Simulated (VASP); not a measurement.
OSZICAR of a VASP run on Cd$_{32}$Te$_{31}$:

### OSZICAR
```
...
RMM:   7    -0.150792332433E+03   -0.29739E-04   -0.10468E-03   684   0.458E-02    0.352E-02
RMM:   8    -0.150792369164E+03   -0.36731E-04   -0.24823E-04   621   0.226E-02    0.243E-02
RMM:   9    -0.150792375741E+03   -0.65765E-05   -0.35159E-05   468   0.862E-03
   3 F= -.15079238E+03 E0= -.15079238E+03  d E =-.571949E+00
       N       E                     dE             d eps       ncg     rms          rms(c)
DAV:   1    -0.150788597719E+03    0.37714E-02   -0.16231E+01   720   0.498E+00    0.682E-01
RMM:   2    -0.150796981861E+03   -0.83841E-02   -0.99770E-02   680   0.467E-01    0.160E-01
RMM:   3    -0.150798233950E+03   -0.12521E-02   -0.14609E-02   680   0.179E-01    0.139E-01
RMM:   4    -0.150798246329E+03   -0.12379E-04   -0.21753E-03   681   0.695E-02    0.900E-02
RMM:   5    -0.150798279692E+03   -0.33363E-04   -0.61410E-04   677   0.361E-02    0.240E-02
RMM:   6    -0.150798291881E+03   -0.12189E-04   -0.12625E-04   558   0.147E-02    0.156E-02
RMM:   7    -0.150798296107E+03   -0.42260E-05   -0.21771E-05   442   0.660E-03
   4 F= -.15079830E+03 E0= -.15079830E+03  d E =-.577869E+00
       N       E                     dE             d eps       ncg     rms          rms(c)
DAV:   1    -0.150821253372E+03   -0.22961E-01   -0.26474E+02   688   0.175E+01    0.204E+00
RMM:   2    -0.150973958854E+03   -0.15271E+00   -0.16666E+00   680   0.178E+00    0.677E-01
RMM:   3    -0.150990781160E+03   -0.16822E-01   -0.18417E-01   680   0.567E-01    0.506E-01
RMM:   4    -0.150992047860E+03   -0.12667E-02   -0.27474E-02   694   0.217E-01    0.466E-01
RMM:   5    -0.150991080345E+03    0.96751E-03   -0.57646E-03   680   0.104E-01    0.152E-01
RMM:   6    -0.150991304865E+03   -0.22452E-03   -0.18022E-03   682   0.545E-02    0.107E-01
RMM:   7    -0.150991188662E+03    0.11620E-03   -0.62955E-04   638   0.309E-02    0.243E-02
RMM:   8    -0.150991214043E+03   -0.25381E-04   -0.12900E-04   544   0.152E-02    0.260E-02
RMM:   9    -0.150991212874E+03    0.11685E-05   -0.27814E-05   441   0.728E-03
   5 F= -.15099121E+03 E0= -.15099121E+03  d E =-.192917E+00
       N       E                     dE             d eps       ncg     rms          rms(c)
DAV:   1    -0.147403856108E+03    0.35874E+01   -0.27912E+03   688   0.624E+01    0.177E+01
RMM:   2    -0.151230548094E+03   -0.38267E+01   -0.42955E+01   680   0.146E+01    0.898E+00
RMM:   3    -0.151289808211E+03   -0.59260E-01   -0.18988E+00   681   0.226E+00    0.548E+00
RMM:   4    -0.151280086703E+03    0.97215E-02   -0.26433E-01   693   0.779E-01    0.365E+00
RMM:   5    -0.151271903437E+03    0.81833E-02   -0.71313E-02   680   0.399E-01    0.126E+00
RMM:   6    -0.151272189260E+03   -0.28582E-03   -0.24221E-02   689   0.217E-01    0.186E-01
RMM:   7    -0.151272404996E+03   -0.21574E-03   -0.36281E-03   698   0.942E-02    0.914E-02
RMM:   8    -0.151272389364E+03    0.15632E-04   -0.85900E-04   684   0.417E-02    0.724E-02
RMM:   9    -0.151272364636E+03    0.24728E-04   -0.19035E-04   568   0.201E-02    0.303E-02
RMM:  10    -0.151272361937E+03    0.26998E-05   -0.67387E-05   515   0.114E-02
   6 F= -.15127236E+03 E0= -.15127236E+03  d E =-.474066E+00
       N       E                     dE             d eps       ncg     rms          rms(c)
DAV:   1    -0.151133536726E+03    0.13883E+00   -0.38270E+02   704   0.264E+01    0.382E+00
RMM:   2    -0.151409094971E+03   -0.27556E+00   -0.30857E+00   680   0.286E+00    0.977E-01
RMM:   3    -0.151445462477E+03   -0.36368E-01   -0.37626E-01   680   0.970E-01    0.751E-01
RMM:   4    -0.151449399541E+03   -0.39371E-02   -0.58435E-02   691   0.382E-01    0.694E-01
RMM:   5    -0.151448946203E+03    0.45334E-03   -0.12081E-02   683   0.179E-01    0.167E-01
RMM:   6    -0.151449303522E+03   -0.35732E-03   -0.24635E-03   702   0.756E-02    0.848E-02
RMM:   7    -0.151449216282E+03    0.87240E-04   -0.64131E-04   682   0.378E-02    0.427E-02
RMM:   8    -0.151449234029E+03   -0.17747E-04   -0.17615E-04   639   0.198E-02    0.256E-02
RMM:   9    -0.151449232163E+03    0.18662E-05   -0.25250E-05   458   0.805E-03
   7 F= -.15144923E+03 E0= -.15144923E+03  d E =-.176870E+00
       N       E                     dE             d eps       ncg     rms          rms(c)
DAV:   1    -0.151433590460E+03    0.15644E-01   -0.41112E+01   712   0.854E+00    0.116E+00
RMM:   2    -0.151458611063E+03   -0.25021E-01   -0.28794E-01   680   0.825E-01    0.230E-01
RMM:   3    -0.151462745347E+03   -0.41343E-02   -0.41914E-02   681   0.318E-01    0.218E-01
RMM:   4    -0.151463076359E+03   -0.33101E-03   -0.61621E-03   688   0.124E-01    0.186E-01
RMM:   5    -0.151463060727E+03    0.15632E-04   -0.14883E-03   683   0.615E-02    0.338E-02
RMM:   6    -0.151463086029E+03   -0.25302E-04   -0.26406E-04   615   0.233E-02    0.209E-02
RMM:   7    -0.151463087048E+03   -0.10192E-05   -0.67307E-05   508   0.117E-02
   8 F= -.15146309E+03 E0= -.15146309E+03  d E =-.190725E+00
       N       E                     dE             d eps       ncg     rms          rms(c)
DAV:   1    -0.151439153853E+03    0.23932E-01   -0.11485E+02   680   0.161E+01    0.177E+00
RMM:   2    -0.151504588845E+03   -0.65435E-01   -0.74959E-01   680   0.151E+00    0.421E-01
RMM:   3    -0.151514253580E+03   -0.96647E-02   -0.10475E-01   681   0.556E-01    0.382E-01
RMM:   4    -0.151514698314E+03   -0.44473E-03   -0.15200E-02   681   0.213E-01    0.309E-01
RMM:   5    -0.151514530957E+03    0.16736E-03   -0.49193E-03   681   0.116E-01    0.624E-02
RMM:   6    -0.151514582051E+03   -0.51094E-04   -0.85918E-04   706   0.416E-02    0.421E-02
RMM:   7    -0.151514580797E+03    0.12538E-05   -0.20048E-04   666   0.209E-02    0.313E-02
RMM:   8    -0.151514585377E+03   -0.45792E-05   -0.38445E-05   499   0.955E-03
   9 F= -.15151459E+03 E0= -.15151459E+03  d E =-.514983E-01
       N       E                     dE             d eps       ncg     rms          rms(c)
DAV:   1    -0.151513327937E+03    0.12529E-02   -0.74638E+00   712   0.407E+00    0.441E-01
RMM:   2    -0.151517404607E+03   -0.40767E-02   -0.47031E-02   680   0.368E-01    0.993E-02
RMM:   3    -0.151518034878E+03   -0.63027E-03   -0.67820E-03   680   0.141E-01    0.964E-02
RMM:   4    -0.151518052347E+03   -0.17470E-04   -0.98876E-04   681   0.538E-02    0.665E-02
RMM:   5    -0.151518055949E+03   -0.36018E-05   -0.28428E-04   677   0.281E-02    0.143E-02
RMM:   6    -0.151518059961E+03   -0.40116E-05   -0.61867E-05   526   0.109E-02
  10 F= -.15151806E+03 E0= -.15151806E+03  d E =-.549729E-01
       N       E                     dE             d eps       ncg     rms          rms(c)
DAV:   1    -0.151517799582E+03    0.25637E-03   -0.10075E+00   712   0.150E+00    0.156E-01
RMM:   2    -0.151518355740E+03   -0.55616E-03   -0.63400E-03   680   0.135E-01    0.365E-02
RMM:   3    -0.151518441104E+03   -0.85364E-04   -0.90998E-04   681   0.517E-02    0.388E-02
RMM:   4    -0.151518442822E+03   -0.17179E-05   -0.13167E-04   659   0.196E-02    0.257E-02
RMM:   5    -0.151518444053E+03   -0.12309E-05   -0.40225E-05   487   0.105E-02
  11 F= -.15151844E+03 E0= -.15151844E+03  d E =-.553570E-01
       N       E                     dE             d eps       ncg     rms          rms(c)
DAV:   1    -0.151507018726E+03    0.11424E-01   -0.42022E+01   680   0.100E+01    0.107E+00
RMM:   2    -0.151528045781E+03   -0.21027E-01   -0.24858E-01   680   0.892E-01    0.234E-01
RMM:   3    -0.151531223735E+03   -0.31780E-02   -0.35504E-02   680   0.336E-01    0.203E-01
RMM:   4    -0.151531265927E+03   -0.42191E-04   -0.51141E-03   681   0.128E-01    0.154E-01
RMM:   5    -0.151531221153E+03    0.44773E-04   -0.16169E-03   680   0.682E-02    0.338E-02
RMM:   6    -0.151531236574E+03   -0.15421E-04   -0.29936E-04   673   0.252E-02    0.283E-02
RMM:   7    -0.151531241152E+03   -0.45771E-05   -0.62637E-05   564   0.121E-02
  12 F= -.15153124E+03 E0= -.15153124E+03  d E =-.127971E-01
       N       E                     dE             d eps       ncg     rms          rms(c)
DAV:   1    -0.151531156764E+03    0.79811E-04   -0.12787E-01   736   0.551E-01    0.627E-02
RMM:   2    -0.151531219297E+03   -0.62533E-04   -0.74384E-04   680   0.484E-02    0.140E-02
RMM:   3    -0.151531228600E+03   -0.93037E-05   -0.10571E-04   603   0.183E-02    0.101E-02
RMM:   4    -0.151531228637E+03   -0.36329E-07   -0.15364E-05   393   0.684E-03
  13 F= -.15153123E+03 E0= -.15153123E+03  d E =-.127846E-01
       N       E                     dE             d eps       ncg     rms          rms(c)
DAV:   1    -0.151531225917E+03    0.26832E-05   -0.31938E-02   708   0.275E-01    0.299E-02
RMM:   2    -0.151531241956E+03   -0.16039E-04   -0.18630E-04   671   0.243E-02    0.636E-03
RMM:   3    -0.151531244396E+03   -0.24399E-05   -0.27245E-05   428   0.930E-03    0.552E-03
RMM:   4    -0.151531244369E+03    0.27198E-07   -0.39086E-06   356   0.331E-03
  14 F= -.15153124E+03 E0= -.15153124E+03  d E =-.128003E-01
       N       E                     dE             d eps       ncg     rms          rms(c)
DAV:   1    -0.151530881841E+03    0.36255E-03   -0.53464E+00   680   0.364E+00    0.381E-01
RMM:   2    -0.151533939663E+03   -0.30578E-02   -0.35092E-02   680   0.331E-01    0.840E-02
RMM:   3    -0.151534401030E+03   -0.46137E-03   -0.49879E-03   680   0.127E-01    0.831E-02
RMM:   4    -0.151534413960E+03   -0.12930E-04   -0.74224E-04   682   0.487E-02    0.590E-02
RMM:   5    -0.151534414718E+03   -0.75770E-06   -0.22045E-04   680   0.254E-02    0.124E-02
RMM:   6    -0.151534417636E+03   -0.29187E-05   -0.44775E-05   491   0.968E-03
  15 F= -.15153442E+03 E0= -.15153442E+03  d E =-.317327E-02
```

Problem. Which electronic solver shows in the log?

Solution. There are two: each ionic step opens with blocked Davidson (DAV) and goes on with RMM-DIIS (RMM). The INCAR had ALGO = Fast.

Problem. Can the final energy be trusted as converged?

Solution. The calculation finished and met its thresholds. It stopped with EDIFF = 1E-5, NELM = 100, NSW = 60 and EDIFFG = -0.03 after 15 ionic steps (PBE GGA, plane waves, VASP's PBE PAW potentials (set 64)). The cell is charged, with a uniform compensating background. The supercell is sampled at Γ alone, which is coarse: total energies, pressure and levels can be off, energies of defects by several tenths of an eV.

The cell is a supercell with a defect, built from CdTe (zinc blende): vac_Te, charge +2. The run is not spin-polarised, so no state with unpaired spins was tried.
